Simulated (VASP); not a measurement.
Input of a VASP 6.6.1 run:

INCAR

```
ALGO = Fast
CSHIFT = 0.1
EDIFF = 1E-7
ENCUT = 520
GGA = PE
ISIF = 2
ISMEAR = -1
ISPIN = 2
IVDW = 2
LASPH = True
LCHARG = False
LDAU = True
LDAUJ = 0 0.5 0.5
LDAUL = -1 2 2
LDAUPRINT = 1
LDAUTYPE = 2
LDAUU = 0 6.2 3.5
LMAXMIX = 4
LOPTICS = True
LORBIT = 11
LREAL = False
LWAVE = False
MAGMOM = 0 2 -2 2 0
NBANDS = 72
NEDOS = 1000
NELM = 150
NELMDL = -12
NUPDOWN = 3
PREC = Accurate
SIGMA = 0.2
```

The input KPOINTS:

```
k-points
0
Gamma
  6 6 6
```

Contents of POSCAR:

```
RbCo3Ag
1.0
    4.2799835900      0.0000000000      0.0000000000
    0.0000000000      4.2799835900      0.0000000000
    0.0000000000      0.0000000000      4.2799835900
Rb Co Ag
1 3 1
Cartesian
    0.0000000000      0.0000000000      0.0000000000
    2.1399917950      0.0000000000      2.1399917950
    2.1399917950      2.1399917950      0.0000000000
    0.0000000000      2.1399917950      2.1399917950
    2.1399917950      2.1399917950      2.1399917950
```

Potentials or basis: VASP PAW PBE potentials, release 64 (Rb_sv, Co, Ag).

Run with:

```console
$ cat potpaw_PBE.64/Rb_sv/POTCAR potpaw_PBE.64/Co/POTCAR potpaw_PBE.64/Ag/POTCAR > POTCAR
$ mpirun -np 1 vasp_std > vasp.out
```

(1) What does it give for the Hirshfeld charges?

(2) What does it give for the dispersion energy per atom?

(3) Predict the pressure.

## Answers

(1) Rb +0.11; Co -0.02, -0.09; Ag +0.01 e.

(2) -1.182 eV.

(3) 41.0 GPa.

Caveat: the pressure on the cell as given is tens of GPa; the total moment is fixed, so each spin has its own Fermi level; the U is typed as a test and isn't derived for this compound.

Run time: the VASP run behind this (5 atoms in its input) needed 12 min of wall time on one MPI rank of Intel Xeon 6975P-C (Granite Rapids). The host was shared with other jobs, which can slow a run.
